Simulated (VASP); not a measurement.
A convergence study with VASP on KF (rock salt): a few settings are varied, all else stays as given below, so the limit is that of these other settings.

```xyz
2
Lattice="0.0000 2.6750 2.6750 2.6750 0.0000 2.6750 2.6750 2.6750 0.0000" Properties=species:S:1:pos:R:3 pbc="T T T"
K      0.0000     0.0000     0.0000
F      2.6750     2.6750     2.6750
```

All values below come from PBE GGA, VASP's PBE PAW potentials (set 64) (plane waves; VASP). The last row used: 700 eV cut-off, 16×16×16 Γ-centred mesh, second-order Methfessel-Paxton smearing of 0.40 eV, potentials K_sv F.

| setting | E (eV/atom) | pressure (GPa) | irreducible k-points |
|---|---|---|---|
| ISMEAR = -1, SIGMA = 0.01, 5×5×5 mesh | -4.1478 | 1.23 | 10 |
| ISMEAR = -1, SIGMA = 0.1, 5×5×5 mesh | -4.1478 | 1.23 | 10 |
| ISMEAR = 0, SIGMA = 0.01, 5×5×5 mesh | -4.1478 | 1.23 | 10 |
| ISMEAR = 0, SIGMA = 0.2, 5×5×5 mesh | -4.1478 | 1.23 | 10 |
| ISMEAR = 1, SIGMA = 0.05, 5×5×5 mesh | -4.1478 | 1.23 | 10 |
| ISMEAR = 1, SIGMA = 0.2, 5×5×5 mesh | … | … | 10 |
| ISMEAR = 2, SIGMA = 0.05, 5×5×5 mesh | -4.1478 | 1.23 | 10 |
| ISMEAR = 2, SIGMA = 0.2, 5×5×5 mesh | … | … | 10 |
| ISMEAR = -1, SIGMA = 0.01, 10×10×10 mesh | -4.1479 | 1.23 | 47 |
| ISMEAR = -1, SIGMA = 0.2, 10×10×10 mesh | -4.1479 | 1.23 | 47 |
| ISMEAR = 0, SIGMA = 0.01, 10×10×10 mesh | -4.1479 | 1.23 | 47 |
| ISMEAR = 0, SIGMA = 0.4, 10×10×10 mesh | -4.1479 | 1.23 | 47 |
| ISMEAR = 1, SIGMA = 0.05, 10×10×10 mesh | -4.1479 | 1.23 | 47 |
| ISMEAR = 1, SIGMA = 0.4, 10×10×10 mesh | -4.1364 | 1.04 | 47 |
| ISMEAR = 2, SIGMA = 0.05, 10×10×10 mesh | -4.1479 | 1.23 | 47 |
| ISMEAR = 2, SIGMA = 0.4, 10×10×10 mesh | -4.1383 | 1.01 | 47 |
| ISMEAR = -1, SIGMA = 0.05, 16×16×16 mesh | -4.1479 | 1.23 | 145 |
| ISMEAR = -1, SIGMA = 0.2, 16×16×16 mesh | -4.1479 | 1.23 | 145 |
| ISMEAR = 0, SIGMA = 0.1, 16×16×16 mesh | -4.1479 | 1.23 | 145 |
| ISMEAR = 0, SIGMA = 0.4, 16×16×16 mesh | -4.1479 | 1.23 | 145 |
| ISMEAR = 1, SIGMA = 0.1, 16×16×16 mesh | -4.1477 | 1.23 | 145 |
| ISMEAR = 1, SIGMA = 0.4, 16×16×16 mesh | -4.1364 | 1.04 | 145 |
| ISMEAR = 2, SIGMA = 0.1, 16×16×16 mesh | -4.1478 | 1.24 | 145 |
| ISMEAR = 2, SIGMA = 0.4, 16×16×16 mesh | -4.1383 | 1.01 | 145 |

Task: Some entries are withheld; supply them.

Result: 
- ISMEAR = 1, SIGMA = 0.2, 5×5×5 mesh, E (eV/atom): -4.1462
- ISMEAR = 1, SIGMA = 0.2, 5×5×5 mesh, pressure (GPa): 1.13
- ISMEAR = 2, SIGMA = 0.2, 5×5×5 mesh, E (eV/atom): -4.1473
- ISMEAR = 2, SIGMA = 0.2, 5×5×5 mesh, pressure (GPa): 1.16

Left out are rungs that failed or repeat a setting and relaxations that didn't move; long series are thinned to 24 rows.

The compound is KF in the rock salt structure. The cell was not relaxed at this level. KF is a wide-gap insulator, so its energy and pressure should not depend on the smearing. The shifts at large widths under Methfessel-Paxton smearing (ISMEAR = 1 and 2) are artefacts of that scheme, and a denser mesh does not remove them. The rows with Fermi-Dirac (ISMEAR = -1) and Gaussian smearing (ISMEAR = 0) show no such shift.
